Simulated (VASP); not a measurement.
Level of theory: PBEsol GGA, VASP's PBE PAW potentials (set 64) (plane waves; VASP).

VASP ran on this input.

INCAR:
```
SYSTEM = Gd
PREC = Accurate
ENCUT = 300
EDIFF = 1E-6
NELM = 100
ALGO = Normal
LREAL = .FALSE.
LASPH = .TRUE.
ISMEAR = 1
SIGMA = 0.272
GGA = PS
LMAXMIX = 6
LWAVE = .FALSE.
LCHARG = .FALSE.
ISIF = 2
ISPIN = 2
LORBIT = 11
```

POSCAR:
```
Gd
1
    3.7042070000     0.0000000000     0.0000000000
   -1.8521040000     3.2079370000     0.0000000000
    0.0000000000     0.0000000000     6.0026390000
Gd
2
Direct
  0.3333330000   0.6666670000   0.2500000000
  0.6666670000   0.3333330000   0.7500000000
```

KPOINTS:
```
Automatic mesh
0
Gamma
14 14 7
0 0 0
```

POTCAR, in this order: Gd (PBE.64 set). Program: vasp_std. The INCAR's line for the spin-polarised start is left out here.

The resulting files:

File OSZICAR:
```
       N       E                     dE             d eps       ncg     rms          rms(c)
DAV:   1     0.242902426007E+03    0.24290E+03   -0.99108E+03 13679   0.223E+03
DAV:   2     0.280055563974E+02   -0.21490E+03   -0.19546E+03 13396   0.263E+02
DAV:   3    -0.117895019911E+02   -0.39795E+02   -0.38702E+02 14377   0.114E+02
DAV:   4    -0.193498429122E+02   -0.75603E+01   -0.75182E+01 22036   0.430E+01
DAV:   5    -0.197036553239E+02   -0.35381E+00   -0.35276E+00 17365   0.113E+01    0.546E+01
DAV:   6    -0.293907144293E+02   -0.96871E+01   -0.32151E+01 14221   0.889E+01    0.893E+01
DAV:   7    -0.247092484310E+02    0.46815E+01   -0.21792E+01 12645   0.390E+01    0.278E+01
DAV:   8    -0.238433214687E+02    0.86593E+00   -0.28823E+00 13078   0.247E+01    0.260E+01
DAV:   9    -0.382659095605E+02   -0.14423E+02   -0.62263E+01 12615   0.453E+01    0.103E+02
DAV:  10    -0.321791212829E+02    0.60868E+01   -0.21348E+00 17309   0.119E+01    0.803E+01
DAV:  11    -0.237216614207E+02    0.84575E+01   -0.18825E+01 13300   0.287E+01    0.992E+00
DAV:  12    -0.238665594082E+02   -0.14490E+00   -0.96664E-01 17730   0.532E+00    0.269E+01
DAV:  13    -0.238440753174E+02    0.22484E-01   -0.34502E-02 17776   0.136E+00    0.243E+01
DAV:  14    -0.238449685892E+02   -0.89327E-03   -0.43776E-03 18559   0.348E-01    0.244E+01
DAV:  15    -0.238237744979E+02    0.21194E-01   -0.51834E-03 13857   0.811E-01    0.235E+01
DAV:  16    -0.237823632603E+02    0.41411E-01   -0.24115E-02 14720   0.173E+00    0.205E+01
DAV:  17    -0.237574271446E+02    0.24936E-01   -0.57042E-02 13394   0.277E+00    0.149E+01
DAV:  18    -0.237865892414E+02   -0.29162E-01   -0.46764E-02 17619   0.207E+00    0.848E+00
DAV:  19    -0.237916912789E+02   -0.51020E-02   -0.12166E-02 18905   0.706E-01    0.549E+00
DAV:  20    -0.238065980319E+02   -0.14907E-01   -0.32469E-03 19318   0.480E-01    0.547E+00
DAV:  21    -0.237933653438E+02    0.13233E-01   -0.18756E-03 16287   0.579E-01    0.461E+00
DAV:  22    -0.237678689245E+02    0.25496E-01   -0.11922E-02 13856   0.122E+00    0.309E+00
DAV:  23    -0.237673670617E+02    0.50186E-03   -0.35133E-03 18024   0.453E-01    0.345E+00
DAV:  24    -0.237639312934E+02    0.34358E-02   -0.10648E-03 16575   0.359E-01    0.268E+00
DAV:  25    -0.237637927713E+02    0.13852E-03   -0.58815E-04 19992   0.282E-01    0.228E+00
DAV:  26    -0.237695463542E+02   -0.57536E-02   -0.23841E-03 13987   0.563E-01    0.226E+00
DAV:  27    -0.237669298400E+02    0.26165E-02   -0.50642E-04 16608   0.378E-01    0.179E+00
DAV:  28    -0.237659837587E+02    0.94608E-03   -0.17509E-04 17137   0.139E-01    0.164E+00
DAV:  29    -0.237629819077E+02    0.30019E-02   -0.10572E-03 12763   0.353E-01    0.103E+00
DAV:  30    -0.237620400247E+02    0.94188E-03   -0.55638E-04 17158   0.220E-01    0.764E-01
DAV:  31    -0.237616416332E+02    0.39839E-03   -0.29590E-04 17488   0.172E-01    0.602E-01
DAV:  32    -0.237616323178E+02    0.93155E-05   -0.95885E-05 19575   0.737E-02    0.615E-01
DAV:  33    -0.237616334562E+02   -0.11385E-05   -0.10641E-05 14216   0.189E-02    0.635E-01
DAV:  34    -0.237617616281E+02   -0.12817E-03   -0.39609E-05 13502   0.699E-02    0.735E-01
DAV:  35    -0.237615420494E+02    0.21958E-03   -0.12807E-04 13056   0.139E-01    0.475E-01
DAV:  36    -0.237614959967E+02    0.46053E-04   -0.15231E-04 15808   0.129E-01    0.220E-01
DAV:  37    -0.237614904566E+02    0.55401E-05   -0.20969E-05 15735   0.397E-02    0.202E-01
DAV:  38    -0.237614895141E+02    0.94252E-06   -0.47270E-06 12682   0.198E-02
   1 F= -.23761490E+02 E0= -.23802021E+02  d E =0.121594E+00  mag=    15.2175
```

**OUTCAR**
```
------------------------ aborting loop because EDIFF is reached ----------------------------------------
  FORCE on cell =-STRESS in cart. coord.  units (eV):
  Direction    XX          YY          ZZ          XY          YZ          ZX
  --------------------------------------------------------------------------------------
  Total       -2.1935514     -2.1935509     -2.4888992      0.0000003      0.0000000     -0.0000000
  in kB      -49.2714211    -49.2714100    -55.9055060      0.0000077      0.0000000     -0.0000000
  external PRESSURE =     -51.4827790 kB  Pullay stress =       0.0000000 kB
  volume of cell :       71.33
      direct lattice vectors                 reciprocal lattice vectors
     3.704207000  0.000000000  0.000000000     0.269963315  0.155863452  0.000000000
    -1.852104000  3.207937000  0.000000000     0.000000000  0.311726820  0.000000000
     0.000000000  0.000000000  6.002639000     0.000000000  0.000000000  0.166593393
 POSITION                                       TOTAL-FORCE (eV/Angst)
 -----------------------------------------------------------------------------------
     -0.00000      2.13863      1.50066        -0.000000      0.000000      0.000000
      1.85211      1.06931      4.50198         0.000000     -0.000000      0.000000
 -----------------------------------------------------------------------------------
    total drift:                                0.000775     -0.000447      0.001057
  FREE ENERGIE OF THE ION-ELECTRON SYSTEM (eV)
  ---------------------------------------------------
  free  energy   TOTEN  =       -23.7614895141 eV

  energy  without entropy=      -23.8830831547  energy(sigma->0) =      -23.80202073

 total charge

# of ion       s       p       d       f       tot
--------------------------------------------------
    1        2.067   5.535   0.526   7.006  15.134
    2        2.067   5.535   0.526   7.006  15.134
--------------------------------------------------
tot          4.133  11.070   1.053  14.013  30.269

 magnetization (x)

# of ion       s       p       d       f       tot
--------------------------------------------------
    1        0.004  -0.035   0.214   6.806   6.989
    2        0.004  -0.035   0.214   6.806   6.989
--------------------------------------------------
tot          0.007  -0.070   0.428  13.613  13.977
```
(Selected blocks of OUTCAR.)

OUTCAR:
```
 val. band max:        2.4479239294   @ k =   0.2857   0.2143   0.0000

 cond. band min:       2.4521380747   @ k =   0.2857   0.0000   0.0000


 Fermi energy:         2.4515319498

 spin component 1

 k-point     1 :       0.0000    0.0000    0.0000
  band No.  band energies     occupation
      1     -42.9066      1.00000
      2     -42.8607      1.00000
      3     -20.5531      1.00000
      4     -20.0802      1.00000
      5     -20.0802      1.00000
      6     -20.0033      1.00000
      7     -20.0033      1.00000
      8     -19.9980      1.00000
      9      -2.5183      1.00000
     10      -2.4777      1.00000
     11      -2.4777      1.00000
     12      -2.4768      1.00000
     13      -2.4680      1.00000
     14      -2.4625      1.00000
     15      -2.4625      1.00000
     16      -2.4443      1.00000
     17      -2.4442      1.00000
     18      -2.4352      1.00000
     19      -2.4315      1.00000
     20      -2.4315      1.00000
     21      -2.4189      1.00000
     22      -2.4150      1.00000
     23      -2.3932      1.00000
     24       0.0970      1.00000
     25       3.1677     -0.00063
     26       3.7759     -0.00000
     27       3.7766     -0.00000
     28       3.7766     -0.00000
     29       4.3113     -0.00000

 k-point     2 :       0.0714    0.0000    0.0000
  band No.  band energies     occupation
      1     -42.9047      1.00000
      2     -42.8598      1.00000
      3     -20.5443      1.00000
      4     -20.1004      1.00000
      5     -20.0868      1.00000
      6     -20.0244      1.00000
      7     -20.0063      1.00000
      8     -20.0014      1.00000
      9      -2.4939      1.00000
     10      -2.4812      1.00000
     11      -2.4787      1.00000
     12      -2.4731      1.00000
     13      -2.4689      1.00000
     14      -2.4633      1.00000
     15      -2.4605      1.00000
     16      -2.4428      1.00000
     17      -2.4419      1.00000
...
```

At this cut-off the stress carries a Pulay error, which pulls relaxed volumes low. The run has a spin-polarised start.

The structure comes from a computed database's Gd entry; how it stands against other phases isn't given here. The cell was scaled from that entry's and not relaxed at this level, so the pressure above is largely that of a stretched cell.
